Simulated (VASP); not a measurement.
# TlGaSe2 (R-3m) in VASP: further runs

The runs below take TlGaSe2 through single point, relaxation of cell and atoms, with PBE, r2SCAN.

Everything below comes from runs of VASP 6.6.1. Logs are shortened: lines on timing, memory, paths and dates and some standing lists are left out, and cuts for length are marked.

### 1 The cell of the first run

The structure is trigonal, space group R-3m (No. 166). The conventional cell has a = 3.886 Å, b = 3.886 Å, c = 23.057 Å, α = 90.00°, β = 90.00°, γ = 120.00°. Tl (site symmetry -3m) has 6 Se at 3.29 Å and 6 Tl at 3.89 Å within 4.3 Å. Ga (site symmetry -3m) has 6 Se at 2.66 Å within 3.5 Å. Within 3.5 Å of Se (site symmetry 3m) lie 3 Ga at 2.66 Å and 3 Tl at 3.29 Å.

### 2 Single point, PBE

INCAR

```
  ALGO = Normal
  EDIFF = 1E-6
  ENCUT = 520
  GGA = PE
  ISIF = 2
  ISMEAR = -1
  LASPH = T
  LCHARG = F
  LREAL = F
  LWAVE = F
  NBANDS = 27
  NELM = 100
  PREC = Accurate
  SIGMA = 0.02
```

KPOINTS

```
k-points
0
Gamma
  8 8 8
```

POSCAR

```
TlGaSe2
1.0
    1.9428912885      1.1217288084      7.6856264992
   -1.9428912885      1.1217288084      7.6856264992
    0.0000000000     -2.2434576168      7.6856264992
Tl Ga Se
1 1 2
Direct
    1.0000000000      0.0000000000      0.0000000000
    0.5000000000      0.5000000000      0.5000000000
    0.2286968302      0.2286968302      0.2286968302
    0.7713031698      0.7713031698      0.7713031698
```

Potentials or basis: VASP PAW PBE potentials, release 64 (Tl_d, Ga_d, Se).

On the command line:

```bash
$ cat potpaw_PBE.64/Tl_d/POTCAR potpaw_PBE.64/Ga_d/POTCAR potpaw_PBE.64/Se/POTCAR > POTCAR
$ mpirun -np 1 vasp_std > vasp.out
```

OUTCAR:

```text
EDIFF = 1E-6
   ENCUT = 520
   GGA = PE
   ISIF = 2
   ISMEAR = -1
   LASPH = T
   LREAL = F
   NELM = 100
   PREC = Accurate

 ion  position               nearest neighbor table
   1  0.000  0.000  0.000-   4 3.29   3 3.29   4 3.29   4 3.29   3 3.29   3 3.29
   2  0.500  0.500  0.500-   3 2.66   4 2.66   3 2.66   3 2.66   4 2.66   4 2.66
   3  0.229  0.229  0.229-   2 2.66   2 2.66   2 2.66   1 3.29   1 3.29   1 3.29
   4  0.771  0.771  0.771-   2 2.66   2 2.66   2 2.66   1 3.29   1 3.29   1 3.29

  LATTYP: Found a trigonal (rhomboedric) cell.
 ALAT       =     8.0063697619
 COS(alpha) =     0.8822242955

  Lattice vectors:

 A1 = (   1.9428912885,   1.1217288084,   7.6856264992)
 A2 = (  -1.9428912885,   1.1217288084,   7.6856264992)
 A3 = (   0.0000000000,  -2.2434576168,   7.6856264992)

Analysis of symmetry for initial positions (statically):
=====================================================================
 Subroutine PRICEL returns:
 Original cell was already a primitive cell.

 Routine SETGRP: Setting up the symmetry group for a
 trigonal (rhombohedral) supercell.

 Subroutine GETGRP returns: Found 12 space group operations
 (whereof 12 operations were pure point group operations)
 out of a pool of 12 trial point group operations.

The static configuration has the point symmetry D_3d.

Analysis of symmetry for dynamics (positions and initial velocities):
=====================================================================
 Subroutine PRICEL returns:
 Original cell was already a primitive cell.

 Routine SETGRP: Setting up the symmetry group for a
 trigonal (rhombohedral) supercell.

 Subroutine GETGRP returns: Found 12 space group operations
 (whereof 12 operations were pure point group operations)
 out of a pool of 12 trial point group operations.

The dynamic configuration has the point symmetry D_3d.

 Subroutine INISYM returns: Found 12 space group operations
 (whereof 12 operations are pure point group operations),
 and found     1 'primitive' translations

----------------------------------------------------------------------------------------

                                     Primitive cell

  volume of cell :     100.5002

  direct lattice vectors                    reciprocal lattice vectors
     1.942891289  1.121728808  7.685626499     0.257348418  0.148580179  0.043371003
    -1.942891289  1.121728808  7.685626499    -0.257348418  0.148580179  0.043371003
     0.000000000 -2.243457617  7.685626499     0.000000000 -0.297160357  0.043371003

  length of vectors
     8.006369762  8.006369762  8.006369762     0.300308711  0.300308711  0.300308711

  position of ions in fractional coordinates (direct lattice)
     0.000000000  0.000000000  0.000000000
     0.500000000  0.500000000  0.500000000
     0.228696830  0.228696830  0.228696830
     0.771303170  0.771303170  0.771303170

  ion indices of the primitive-cell ions
   primitive index   ion index
                 1           1
                 2           2
                 3           3
                 4           4

----------------------------------------------------------------------------------------

 KPOINTS: k-points

Automatic generation of k-mesh.
 Grid dimensions read from file:
 generate k-points for:    8    8    8

 Generating k-lattice:

  Cartesian coordinates                     Fractional coordinates (reciprocal lattice)
     0.032168552  0.018572522  0.005421375     0.125000000 -0.000000000  0.000000000
    -0.032168552  0.018572522  0.005421375    -0.000000000  0.125000000  0.000000000
     0.000000000 -0.037145045  0.005421375     0.000000000  0.000000000  0.125000000

  Length of vectors
     0.037538589  0.037538589  0.037538589

  Shift w.r.t. Gamma in fractional coordinates (k-lattice)
     0.000000000  0.000000000  0.000000000

 Subroutine IBZKPT returns following result:
 ===========================================

 Found     65 irreducible k-points:

 Following reciprocal coordinates:
            Coordinates               Weight
  0.000000  0.000000  0.000000      1.000000
  0.125000 -0.000000  0.000000      6.000000
  0.250000 -0.000000  0.000000      6.000000
  0.375000  0.000000  0.000000      6.000000
  0.500000 -0.000000  0.000000      3.000000
  0.125000  0.125000  0.000000      6.000000
[... 16 lines left out ...]
  0.250000  0.125000  0.125000      6.000000
  0.375000  0.125000  0.125000      6.000000
 [... further k-points ...]
   k-points           NKPTS =     65   k-points in BZ     NKDIM =     65   number of bands    NBANDS=     27
   number of dos      NEDOS =    301   number of ions     NIONS =      4
   total plane-waves  NPLWV = 216000
   dimension x,y,z NGX =    60 NGY =   60 NGZ =   60
   dimension x,y,z NGXF=   120 NGYF=  120 NGZF=  120
   ions per type =               1   1   2
   NGX,Y,Z   is equivalent  to a cutoff of  12.46, 12.46, 12.46 a.u.
   NGXF,Y,Z  is equivalent  to a cutoff of  24.92, 24.92, 24.92 a.u.
 SYSTEM =  unknown system
   PREC   = accura    normal or accurate (medium, high low for compatibility)
   ISTART =      0    job   : 0-new  1-cont  2-samecut
   ICHARG =      2    charge: 1-file 2-atom 10-const
   ISPIN  =      1    spin polarized calculation?
   LNONCOLLINEAR =      F non collinear calculations
   LSORBIT =      F    spin-orbit coupling
   LASPH  =      T    aspherical Exc in radial PAW
   ENCUT  =  520.0 eV  38.22 Ry    6.18 a.u.  14.89 14.89 14.89*2*pi/ulx,y,z
   NELM   =    100;   NELMIN=  2; NELMDL= -5     # of ELM steps
   EDIFF  = 0.1E-05   stopping-criterion for ELM
   LREAL  =      F    real-space projection
   EDIFFG = 0.1E-04   stopping-criterion for IOM
   NSW    =      0    number of steps for IOM
   IBRION =     -1    ionic relax: 0-MD 1-quasi-New 2-CG
   NFREE  =      0    steps in history (QN), initial steepest desc. (CG)
   ISIF   =      2    stress and relaxation
   ISYM   =      2    0-nonsym 1-usesym 2-fastsym
   POTIM  = 0.5000    time-step for ionic-motion
   TEBEG  =    0.0;   TEEND  =   0.0 temperature during run
   PSTRESS=    0.0 pullay stress
   NELECT =      38.0000    total number of electrons
   NUPDOWN=      -1.0000    fix difference up-down
   EMIN   =  10.00;   EMAX   =-10.00  energy-range for DOS
   EFERMI =   0.00;   METHOD = LEGACY
   ISMEAR =    -1;   SIGMA  =   0.02  broadening in eV -4-tet -1-fermi 0-gaus
   EFERMI_NEDOS =   21; number of points for ismear=-14 and -15
   IALGO  =     38    algorithm
   IMIX   =      4    mixing-type and parameters
     AMIX     =   0.40;   BMIX     =  1.00
     AMIX_MAG =   1.60;   BMIX_MAG =  1.00
  volume/ion in A,a.u.               =      25.13       169.55
  Fermi-wavevector in a.u.,A,eV,Ry     =   1.183806  2.237068 19.067147  1.401396
  Thomas-Fermi vector in A             =   2.320033
   LORBIT       =      0    0 simple, 1 ext, 2 COOP (PROOUT), +10 PAW based schemes
   GGA     = PE    functional components
   LHFCALC =     F    Hartree Fock is set to
   AEXX    =    0.0000 exact exchange contribution
   IVDW    =     0    specifies the selected vdW correction
   LEPSILON=     F    determine dielectric tensor
   LRPA    =     F    only Hartree local field effects (RPA)
 non-spin polarized calculation
  energy-cutoff  :      520.00
  volume of cell :      100.50
 maximum number of plane-waves:      2728
   NGX = 29   NGY = 29   NGZ = 29

 number of electron      38.0000003 magnetization

 Free energy of the ion-electron system (eV)
  ---------------------------------------------------
  ext. energy  EPLUGINS =         0.00000000
  ---------------------------------------------------
  free energy    TOTEN  =       -13.82456789 eV

  energy without entropy =      -13.82386634  energy(sigma->0) =      -13.82421712

 E-fermi :   4.4112     XC(G=0):  -9.6908

 val. band max:        4.3516427443   @ k =  -0.3750   0.1250   0.1250
 cond. band min:       4.4196316407   @ k =   0.5000   0.3750   0.3750
 fundamental gap:      0.0679888964
 Fermi energy:         4.4111824823

 k-point     1 :       0.0000    0.0000    0.0000
  band No.  band energies     occupation
      1     -10.6189      2.00000
      2     -10.6189      2.00000
      3     -10.5938      2.00000
      4     -10.5671      2.00000
      5     -10.5671      2.00000
      6      -9.5103      2.00000
[... 19 lines left out ...]
     26      11.4727      0.00000
     27      12.0325      0.00000

 k-point     2 :       0.1250   -0.0000    0.0000
  band No.  band energies     occupation
      1     -10.6413      2.00000
      2     -10.6160      2.00000
      3     -10.5881      2.00000
      4     -10.5698      2.00000
      5     -10.5659      2.00000
      6      -9.3811      2.00000
[... 19 lines left out ...]
     26      10.8890      0.00000
     27      11.4259      0.00000

 k-point     3 :       0.2500   -0.0000    0.0000
  band No.  band energies     occupation
      1     -10.6942      2.00000
      2     -10.6106      2.00000
      3     -10.5803      2.00000
      4     -10.5701      2.00000
      5     -10.5613      2.00000
      6      -9.0205      2.00000
[... 19 lines left out ...]
     26      10.6381      0.00000
     27      11.1938      0.00000

 k-point     4 :       0.3750    0.0000    0.0000
  band No.  band energies     occupation
      1     -10.7430      2.00000
      2     -10.6077      2.00000
      3     -10.5827      2.00000
      4     -10.5616      2.00000
      5     -10.5541      2.00000
      6      -8.5626      2.00000
[... 19 lines left out ...]
     26      10.3721      0.00000
     27      11.7281      0.00000
[... 516 lines left out ...]
      4     -10.5671      2.00000
      5     -10.5671      2.00000
      6      -9.5008      2.00000
[... 19 lines left out ...]
     26      11.3147      0.00000
     27      12.1039      0.00000

 k-point    23 :       0.2500    0.1250    0.1250
  band No.  band energies     occupation
      1     -10.6414      2.00000
      2     -10.6160      2.00000
      3     -10.5881      2.00000
      4     -10.5698      2.00000
      5     -10.5659      2.00000
      6      -9.3676      2.00000
[... 19 lines left out ...]
     26      11.0389      0.00000
     27      11.4476      0.00000

 k-point    24 :       0.3750    0.1250    0.1250
  band No.  band energies     occupation
      1     -10.6944      2.00000
      2     -10.6106      2.00000
      3     -10.5803      2.00000
      4     -10.5701      2.00000
      5     -10.5613      2.00000
      6      -9.0123      2.00000
[... 19 lines left out ...]
     26      10.6355      0.00000
     27      11.4117      0.00000

 [... further k-points ...]
[... 5 lines left out ...]
  --------------------------------------------------------------------------------------
  -------------------------------------------------------------------------------------
  Total        0.0303150      0.0303150      0.0199816      0.0000000      0.0000000      0.0000000
  in kB        0.4832826      0.4832826      0.3185481      0.0000000      0.0000000      0.0000000
  external PRESSURE =       0.4283711 kB  Pullay stress =       0.0000000 kB

 VOLUME and BASIS-vectors are now :
 -----------------------------------------------------------------------------
  energy-cutoff  :      520.00
  volume of cell :      100.50
      direct lattice vectors                 reciprocal lattice vectors
     1.942891289  1.121728808  7.685626499     0.257348418  0.148580179  0.043371003
    -1.942891289  1.121728808  7.685626499    -0.257348418  0.148580179  0.043371003
     0.000000000 -2.243457617  7.685626499     0.000000000 -0.297160357  0.043371003

 POSITION                                       TOTAL-FORCE (eV/Angst)
 -----------------------------------------------------------------------------------
      0.00000      0.00000      0.00000         0.000000      0.000000      0.000000
      0.00000      0.00000     11.52844         0.000000      0.000000      0.000000
      0.00000      0.00000      5.27304         0.000000      0.000000      0.012849
      0.00000      0.00000     17.78384         0.000000     -0.000000     -0.012849
 -----------------------------------------------------------------------------------
    total drift:                               -0.000000     -0.000000      0.000000

  FREE ENERGIE OF THE ION-ELECTRON SYSTEM (eV)
  ---------------------------------------------------
  free  energy   TOTEN  =       -13.8245678861 eV

  energy  without entropy=      -13.8238663447  energy(sigma->0) =      -13.82421712
```

It took 4 min on 1 thread of Intel Xeon 6975P-C (Granite Rapids), shared host; peak memory 0.58 GiB.

Results:

| Item | Value |
| --- | --- |
| Free energy | -13.8246 eV |
| Pressure | 0.0 GPa |
| Largest force | 0.013 eV/Å |
| Band gap on the k mesh | zero (band 19 reaches 4.63 eV, above the bottom of band 20 at 4.10 eV) |

Forces in eV/Å, atoms in the order of the input:
```
Tl   0.000  0.000  0.000
Ga   0.000  0.000  0.000
Se   0.000  0.000  0.013
Se   0.000  0.000 -0.013
```

Caveat: spin-orbit coupling is left out, which moves the levels of the heavy elements.

### 3 Relaxation of cell and atoms, PBE

This run uses another cell than the first one, of 18.23 Å³/atom, 0.726 times its volume.

INCAR

```
ALGO     = Normal         # electronic algorithm
EDIFF    = 1E-7           # SCF threshold, eV
EDIFFG   = -0.005         # ionic threshold
ENCUT    = 600            # plane-wave cutoff, eV
GGA      = PE             # functional
IBRION   = 2              # ionic algorithm
ISIF     = 3              # what is computed and relaxed
ISMEAR   = -1             # smearing method
LASPH    = True           # aspherical terms in the spheres
LCHARG   = False          # write CHGCAR
LREAL    = False          # projectors in reciprocal space
LWAVE    = False          # write WAVECAR
NELM     = 100            # most SCF steps
NSW      = 80             # ionic steps
PREC     = Accurate       # precision mode
SIGMA    = 0.02           # smearing width, eV
```

KPOINTS is that of step 2.

POSCAR

```
TlGaSe2
1.0
    1.8611329788      1.0745256263      6.0784348554
   -1.8611329788      1.0745256263      6.0784348554
    0.0000000000     -2.1490512526      6.0784348554
Tl Ga Se
1 1 2
Direct
    1.0000000000      0.0000000000      0.0000000000
    0.5000000000      0.5000000000      0.5000000000
    0.2500000000      0.2500000000      0.2500000000
    0.7500000000      0.7500000000      0.7500000000
```

Potentials or basis: VASP PAW PBE potentials, release 64 (Tl_d, Ga_d, Se).

On the command line:

```bash
$ cat potpaw_PBE.64/Tl_d/POTCAR potpaw_PBE.64/Ga_d/POTCAR potpaw_PBE.64/Se/POTCAR > POTCAR
$ mpirun -np 1 vasp_std > vasp.out
```

It took 46 min on 1 thread of Intel Xeon 6975P-C (Granite Rapids), shared host; peak memory 0.55 GiB.

Results (log left out):

| Quantity | Value |
| --- | --- |
| Free energy | -13.8170 eV |
| Relaxed volume | 25.12 Å³/atom |
| Relaxed cell | a = 7.998 Å, b = 7.998 Å, c = 7.998 Å, α = 28.13°, β = 28.13°, γ = 28.13° |
| Space group after relaxing (to 0.05 Å) | R-3m (No. 166) |
| Energy gained by relaxing | 683.6 meV/atom |
| Ionic steps | 18 |
| Pressure after relaxing | 0.0 GPa |
| Largest force after relaxing | 0.004 eV/Å |
| Band gap on the k mesh | zero (band 19 reaches 4.64 eV, above the bottom of band 20 at 4.10 eV) |

Forces on the atoms (eV/Å):
```
Tl   0.000  0.000  0.000
Ga   0.000  0.000  0.000
Se   0.000  0.000 -0.004
Se   0.000  0.000  0.004
```

The path:
| step | energy change (eV) | largest force (eV/Å) | pressure (GPa) | volume (Å³) |
| --- | --- | --- | --- | --- |
| 1 | 0.0000 | 2.5693 | 32.34 | 72.94 |
| 2 | -1.8246 | 0.7311 | -5.74 | 119.10 |
| 3 | -2.1922 | 0.9605 | -0.54 | 99.72 |
| 4 | -2.1926 | 0.9471 | -0.80 | 100.31 |
| 5 | -2.2828 | 0.9139 | -0.53 | 99.40 |
| 6 | -2.5061 | 0.5263 | 1.00 | 96.68 |
| 7 | -2.2001 | 1.7650 | 8.26 | 91.27 |
| 8 | -2.5538 | 0.1647 | 2.06 | 95.49 |
| 9 | -2.6267 | 0.0082 | 0.89 | 98.00 |
| 10 | -2.6795 | 0.2362 | -0.54 | 102.30 |
| 11 | -2.6800 | 0.2755 | -0.74 | 102.99 |
| 12 | -2.7149 | 0.2301 | -0.44 | 102.28 |
| 13 | -2.7280 | 0.1566 | 0.03 | 101.18 |
| 14 | -2.7288 | 0.1735 | -0.08 | 101.40 |
| 15 | -2.7320 | 0.1014 | -0.13 | 101.21 |
| 16 | -2.7340 | 0.0156 | -0.19 | 100.89 |
| 17 | -2.7340 | 0.0074 | 0.19 | 100.10 |
| 18 | -2.7343 | 0.0036 | 0.01 | 100.48 |

Final structure:
```
Tl Ga Se
1.0
     1.94384    1.12228    7.67661
    -1.94384    1.12228    7.67661
     0.00000   -2.24455    7.67661
Tl Ga Se
1 1 2
Direct
  0.00000 0.00000 0.00000
  0.50000 0.50000 0.50000
  0.22882 0.22882 0.22882
  0.77118 0.77118 0.77118
```

Levels at points of the mesh, in eV from the Fermi level:
| k point | band 16 | band 17 | band 18 | band 19 | band 20 | band 21 | band 22 | band 23 |
| --- | --- | --- | --- | --- | --- | --- | --- | --- |
| (0.00, 0.00, 0.00) | -1.08 | -1.08 | -0.92 | -0.92 | 1.92 | 2.47 | 4.09 | 4.09 |
| (0.50, 0.00, 0.00) | -2.72 | -2.69 | -1.71 | -1.20 | -0.32 | 2.07 | 4.18 | 4.79 |
| (0.50, 0.50, 0.00) | -3.07 | -2.82 | -1.30 | -0.95 | 0.39 | 1.33 | 2.83 | 3.72 |
| (0.50, 0.50, 0.50) | -1.04 | -0.98 | -0.98 | 0.22 | 0.38 | 2.92 | 4.45 | 4.45 |

Caveat: the volume moved by over 15 % at a fixed basis, so the end points are rough; spin-orbit coupling is left out, which moves the levels of the heavy elements.

(Continued in part 2 of 2.)
